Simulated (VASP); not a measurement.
OSZICAR of a VASP run on TaS2 (space group P-3m1):

OSZICAR:
```
...
DAV:   8    -0.681011578161E+02    0.15432E-05   -0.14282E-05  1936   0.304E-02    0.575E-03
DAV:   9    -0.681011648424E+02   -0.70263E-05   -0.19239E-06  1276   0.148E-02    0.154E-03
DAV:  10    -0.681011591100E+02    0.57324E-05   -0.10131E-06   961   0.972E-03    0.114E-03
DAV:  11    -0.681011620299E+02   -0.29199E-05   -0.16720E-07   940   0.370E-03    0.877E-04
DAV:  12    -0.681011610933E+02    0.93660E-06   -0.17883E-08   933   0.116E-03
   6 F= -.68101161E+02 E0= -.68101253E+02  d E =-.520870E-02
       N       E                     dE             d eps       ncg     rms          rms(c)
DAV:   1    -0.681549578310E+02   -0.53796E-01   -0.52904E+00  1740   0.166E+01    0.191E+00
DAV:   2    -0.681168063641E+02    0.38151E-01   -0.41838E-01  1915   0.497E+00    0.108E+00
DAV:   3    -0.681132584603E+02    0.35479E-02   -0.18316E-02  2251   0.109E+00    0.585E-01
DAV:   4    -0.681096283212E+02    0.36301E-02   -0.16246E-02  2158   0.800E-01    0.185E-01
DAV:   5    -0.681111664023E+02   -0.15381E-02   -0.35323E-03  2133   0.482E-01    0.138E-01
DAV:   6    -0.681111322444E+02    0.34158E-04   -0.46966E-04  1908   0.177E-01    0.576E-02
DAV:   7    -0.681111210234E+02    0.11221E-04   -0.25677E-04  2076   0.144E-01    0.408E-02
DAV:   8    -0.681112237179E+02   -0.10269E-03   -0.21241E-04  1922   0.118E-01    0.146E-02
DAV:   9    -0.681112479667E+02   -0.24249E-04   -0.21772E-05  2077   0.463E-02    0.319E-03
DAV:  10    -0.681112360590E+02    0.11908E-04   -0.66909E-06  1887   0.277E-02    0.434E-03
DAV:  11    -0.681112459690E+02   -0.99099E-05   -0.14160E-06  1311   0.129E-02    0.191E-03
DAV:  12    -0.681112417655E+02    0.42034E-05   -0.21579E-07   982   0.479E-03    0.631E-04
DAV:  13    -0.681112431531E+02   -0.13876E-05   -0.29009E-08   947   0.150E-03    0.257E-04
DAV:  14    -0.681112429318E+02    0.22131E-06   -0.56482E-09   933   0.663E-04
   7 F= -.68111243E+02 E0= -.68111359E+02  d E =-.152905E-01
       N       E                     dE             d eps       ncg     rms          rms(c)
DAV:   1    -0.682727664385E+02   -0.16152E+00   -0.20774E+01  1740   0.328E+01    0.420E+00
DAV:   2    -0.681341837691E+02    0.13858E+00   -0.17167E+00  1892   0.100E+01    0.222E+00
DAV:   3    -0.681208184793E+02    0.13365E-01   -0.75602E-02  2181   0.219E+00    0.131E+00
DAV:   4    -0.681030371528E+02    0.17781E-01   -0.81938E-02  2144   0.172E+00    0.409E-01
DAV:   5    -0.681102320943E+02   -0.71949E-02   -0.12544E-02  2153   0.893E-01    0.315E-01
DAV:   6    -0.681102814311E+02   -0.49337E-04   -0.16022E-03  1929   0.295E-01    0.155E-01
DAV:   7    -0.681096894616E+02    0.59197E-03   -0.23766E-03  2097   0.409E-01    0.107E-01
DAV:   8    -0.681104913152E+02   -0.80185E-03   -0.13941E-03  1817   0.325E-01    0.340E-02
DAV:   9    -0.681105518369E+02   -0.60522E-04   -0.10237E-04  2072   0.997E-02    0.892E-03
DAV:  10    -0.681105532967E+02   -0.14598E-05   -0.33951E-05  1838   0.621E-02    0.556E-03
DAV:  11    -0.681105728275E+02   -0.19531E-04   -0.83087E-06  1922   0.299E-02    0.282E-03
DAV:  12    -0.681105638207E+02    0.90067E-05   -0.30644E-06  1835   0.188E-02    0.114E-03
DAV:  13    -0.681105669143E+02   -0.30935E-05   -0.23172E-07  1003   0.495E-03    0.688E-04
DAV:  14    -0.681105663695E+02    0.54481E-06   -0.70184E-08   940   0.246E-03
   8 F= -.68110566E+02 E0= -.68110778E+02  d E =-.146140E-01
       N       E                     dE             d eps       ncg     rms          rms(c)
DAV:   1    -0.681532846388E+02   -0.42718E-01   -0.40104E+00  1740   0.140E+01    0.150E+00
DAV:   2    -0.681152774494E+02    0.38007E-01   -0.29345E-01  1861   0.414E+00    0.768E-01
DAV:   3    -0.681145232136E+02    0.75424E-03   -0.16779E-02  2170   0.105E+00    0.435E-01
DAV:   4    -0.681128008825E+02    0.17223E-02   -0.85339E-03  2139   0.617E-01    0.191E-01
DAV:   5    -0.681130195643E+02   -0.21868E-03   -0.52437E-03  1957   0.594E-01    0.124E-01
DAV:   6    -0.681136481408E+02   -0.62858E-03   -0.12249E-03  1901   0.284E-01    0.643E-02
DAV:   7    -0.681136036190E+02    0.44522E-04   -0.24290E-04  1915   0.139E-01    0.253E-02
DAV:   8    -0.681137035816E+02   -0.99963E-04   -0.74142E-05  2034   0.775E-02    0.137E-02
DAV:   9    -0.681136838475E+02    0.19734E-04   -0.17572E-05  1932   0.422E-02    0.457E-03
DAV:  10    -0.681137068462E+02   -0.22999E-04   -0.10548E-05  1789   0.348E-02    0.306E-03
DAV:  11    -0.681137029231E+02    0.39231E-05   -0.86151E-07  1087   0.976E-03    0.202E-03
DAV:  12    -0.681137036161E+02   -0.69298E-06   -0.17240E-07   947   0.353E-03
   9 F= -.68113704E+02 E0= -.68113868E+02  d E =-.177512E-01
       N       E                     dE             d eps       ncg     rms          rms(c)
DAV:   1    -0.681230723154E+02   -0.93694E-02   -0.33643E-01  1768   0.529E+00    0.605E-01
DAV:   2    -0.681175107418E+02    0.55616E-02   -0.26517E-02  1885   0.138E+00    0.351E-01
DAV:   3    -0.681163922850E+02    0.11185E-02   -0.24689E-03  2202   0.383E-01    0.122E-01
DAV:   4    -0.681161669770E+02    0.22531E-03   -0.86566E-04  2055   0.231E-01    0.704E-02
DAV:   5    -0.681160235789E+02    0.14340E-03   -0.70007E-04  2154   0.228E-01    0.463E-02
DAV:   6    -0.681162144074E+02   -0.19083E-03   -0.28732E-04  1976   0.138E-01    0.142E-02
DAV:   7    -0.681162291468E+02   -0.14739E-04   -0.26157E-05  1817   0.484E-02    0.692E-03
DAV:   8    -0.681162244557E+02    0.46911E-05   -0.18042E-05  2118   0.373E-02    0.418E-03
DAV:   9    -0.681162333196E+02   -0.88639E-05   -0.37232E-06  1795   0.186E-02    0.133E-03
DAV:  10    -0.681162309102E+02    0.24095E-05   -0.67266E-07   968   0.934E-03    0.568E-04
DAV:  11    -0.681162323945E+02   -0.14844E-05   -0.93881E-08   940   0.286E-03    0.204E-04
DAV:  12    -0.681162321624E+02    0.23212E-06   -0.10470E-08   926   0.862E-04
  10 F= -.68116232E+02 E0= -.68116427E+02  d E =-.252855E-02
       N       E                     dE             d eps       ncg     rms          rms(c)
DAV:   1    -0.681318298888E+02   -0.15597E-01   -0.72624E-01  1775   0.776E+00    0.882E-01
DAV:   2    -0.681198850462E+02    0.11945E-01   -0.57329E-02  1892   0.203E+00    0.515E-01
DAV:   3    -0.681174660625E+02    0.24190E-02   -0.53142E-03  2202   0.562E-01    0.182E-01
DAV:   4    -0.681169785969E+02    0.48747E-03   -0.19456E-03  2069   0.343E-01    0.102E-01
DAV:   5    -0.681166843747E+02    0.29422E-03   -0.14823E-03  2127   0.330E-01    0.675E-02
DAV:   6    -0.681170940210E+02   -0.40965E-03   -0.59346E-04  1983   0.199E-01    0.210E-02
DAV:   7    -0.681171182117E+02   -0.24191E-04   -0.58475E-05  1810   0.723E-02    0.101E-02
DAV:   8    -0.681171149312E+02    0.32805E-05   -0.42140E-05  2090   0.569E-02    0.640E-03
DAV:   9    -0.681171304543E+02   -0.15523E-04   -0.83254E-06  1908   0.280E-02    0.190E-03
DAV:  10    -0.681171271731E+02    0.32812E-05   -0.15331E-06  1283   0.139E-02    0.895E-04
DAV:  11    -0.681171295469E+02   -0.23738E-05   -0.19120E-07   933   0.430E-03    0.264E-04
DAV:  12    -0.681171293111E+02    0.23586E-06   -0.21571E-08   912   0.132E-03
  11 F= -.68117129E+02 E0= -.68117362E+02  d E =-.342570E-02
       N       E                     dE             d eps       ncg     rms          rms(c)
DAV:   1    -0.681179800155E+02   -0.85047E-03   -0.37479E-02  1768   0.175E+00    0.201E-01
DAV:   2    -0.681173513999E+02    0.62862E-03   -0.28770E-03  1891   0.456E-01    0.116E-01
DAV:   3    -0.681172212310E+02    0.13017E-03   -0.28670E-04  2188   0.131E-01    0.397E-02
DAV:   4    -0.681172065032E+02    0.14728E-04   -0.92165E-05  2069   0.754E-02    0.241E-02
DAV:   5    -0.681171807621E+02    0.25741E-04   -0.88246E-05  2142   0.804E-02    0.161E-02
DAV:   6    -0.681172167728E+02   -0.36011E-04   -0.35967E-05  2008   0.484E-02    0.463E-03
DAV:   7    -0.681172137725E+02    0.30003E-05   -0.25749E-06  1510   0.156E-02    0.215E-03
DAV:   8    -0.681172172901E+02   -0.35175E-05   -0.16193E-06   968   0.115E-02    0.942E-04
DAV:   9    -0.681172153000E+02    0.19900E-05   -0.39355E-07   905   0.619E-03    0.580E-04
DAV:  10    -0.681172164214E+02   -0.11213E-05   -0.10442E-07   891   0.331E-03    0.423E-04
DAV:  11    -0.681172162401E+02    0.18125E-06   -0.85875E-09   891   0.732E-04
  12 F= -.68117216E+02 E0= -.68117441E+02  d E =-.351262E-02
       N       E                     dE             d eps       ncg     rms          rms(c)
DAV:   1    -0.681173505297E+02   -0.13411E-03   -0.18920E-03  1775   0.377E-01    0.444E-02
DAV:   2    -0.681173220988E+02    0.28431E-04   -0.12741E-04  2299   0.744E-02    0.183E-02
DAV:   3    -0.681173175546E+02    0.45442E-05   -0.16115E-05  2139   0.339E-02    0.773E-03
DAV:   4    -0.681173181445E+02   -0.58989E-06   -0.32711E-06  1788   0.168E-02
  13 F= -.68117318E+02 E0= -.68117546E+02  d E =-.101904E-03
       N       E                     dE             d eps       ncg     rms          rms(c)
DAV:   1    -0.681177833318E+02   -0.46578E-03   -0.16914E-02  1775   0.113E+00    0.131E-01
DAV:   2    -0.681175221755E+02    0.26116E-03   -0.11292E-03  2291   0.223E-01    0.547E-02
DAV:   3    -0.681174877711E+02    0.34404E-04   -0.14578E-04  2132   0.102E-01    0.235E-02
DAV:   4    -0.681174886271E+02   -0.85602E-06   -0.30904E-05  2167   0.508E-02    0.176E-02
DAV:   5    -0.681174797272E+02    0.88999E-05   -0.10932E-05  2097   0.262E-02    0.732E-03
DAV:   6    -0.681174866946E+02   -0.69674E-05   -0.48573E-06  1838   0.188E-02    0.326E-03
DAV:   7    -0.681174826718E+02    0.40228E-05   -0.97811E-07   968   0.103E-02    0.774E-04
DAV:   8    -0.681174854507E+02   -0.27789E-05   -0.30952E-07   891   0.538E-03    0.668E-04
DAV:   9    -0.681174849355E+02    0.51525E-06   -0.23666E-08   891   0.118E-03
  14 F= -.68117485E+02 E0= -.68117718E+02  d E =-.268695E-03
```

Which electronic solver shows in the log?

It is blocked Davidson (ALGO = Normal, or the opening steps of other solvers). The INCAR had ALGO = Normal.

Can the final energy be trusted as converged?

The calculation finished and met its thresholds. It stopped with EDIFF = 1E-6, NELM = 100, NSW = 60 and EDIFFG = -0.02 after 14 ionic steps (r2SCAN meta-GGA, plane waves, VASP's PBE PAW potentials (set 64)). Energy and stress use the plane-wave basis of the starting cell.

The structure comes from a computed database's TaS2 entry (P-3m1); how it stands against other phases isn't given here. This run relaxes it. Symmetry was kept, so distortions that lower it aren't found. The start is the result of an earlier pass. The electron count is odd and the run is not spin-polarised, which forces a metal.
